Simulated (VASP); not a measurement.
Method: HSE06 screened hybrid, VASP's PBE PAW potentials (set 64) (plane waves; VASP).

A VASP calculation is set up with these files.

**INCAR**
```
AEXX  =  0.25
ALGO  =  Normal
EDIFF  =  1E-6
ENCUT  =  400
GGA  =  PE
HFSCREEN  =  0.2
ISIF  =  2
ISMEAR  =  0
ISYM  =  3
LASPH  =  .True.
LCHARG  =  .False.
LHFCALC  =  .True.
LREAL  =  .False.
LWAVE  =  .False.
NELM  =  100
PREC  =  Accurate
PRECFOCK  =  Fast
SIGMA  =  0.01
SYSTEM  =  BN
```

### POSCAR
```
BN
1
    0.0000000000     1.8394700000     1.8394700000
    1.8394700000     0.0000000000     1.8394700000
    1.8394700000     1.8394700000     0.0000000000
B N
1 1
Direct
  0.0000000000   0.0000000000   0.0000000000
  0.7500000000   0.7500000000   0.7500000000
```

**KPOINTS**
```
Regular mesh
0
Gamma
 8 8 8
```

POTCAR, in this order: B N (PBE.64 set). Program: vasp_std.

At this cut-off the stress carries a Pulay error, which pulls relaxed volumes low. Gaps are read on the run's mesh, which can miss a band edge.

Task: Estimate the energy per atom (σ→0), pressure, band gap (on the k-mesh).

Result: 
```yaml
energy per atom (σ→0): -10.147 eV/atom
band gap (on the k-mesh): 5.71 eV
pressure: -30.22 GPa
```

### OSZICAR
```
...
DAV:  11    -0.202946478914E+02    0.47127E-03   -0.44724E-04   568   0.192E-01    0.260E-01
DAV:  12    -0.202945401609E+02    0.10773E-03   -0.18244E-04   560   0.123E-01    0.156E-01
DAV:  13    -0.202945238295E+02    0.16331E-04   -0.39376E-05   496   0.646E-02    0.934E-02
DAV:  14    -0.202945230411E+02    0.78844E-06   -0.11898E-05   480   0.382E-02    0.551E-02
DAV:  15    -0.202945247915E+02   -0.17505E-05   -0.43953E-06   496   0.242E-02    0.323E-02
DAV:  16    -0.202945261616E+02   -0.13700E-05   -0.15691E-06   440   0.149E-02    0.192E-02
DAV:  17    -0.202945268877E+02   -0.72615E-06   -0.60375E-07   240   0.948E-03
   1 F= -.20294527E+02 E0= -.20294527E+02  d E =-.333105E-15
```

The structure is zinc-blende BN from a computed database, with its cell scaled to a larger volume on purpose; how it stands against other phases isn't given here. The cell was not relaxed at this level, and the large negative pressure comes mainly from the stretch. The run is one of a series of settings (AEXX = 0.25, HFSCREEN = 0.2, ISYM = 3, LHFCALC = .TRUE., PRECFOCK = Fast, KPOINTS 8×8×8 Γ-centred mesh against the base run), some of them coarse on purpose.
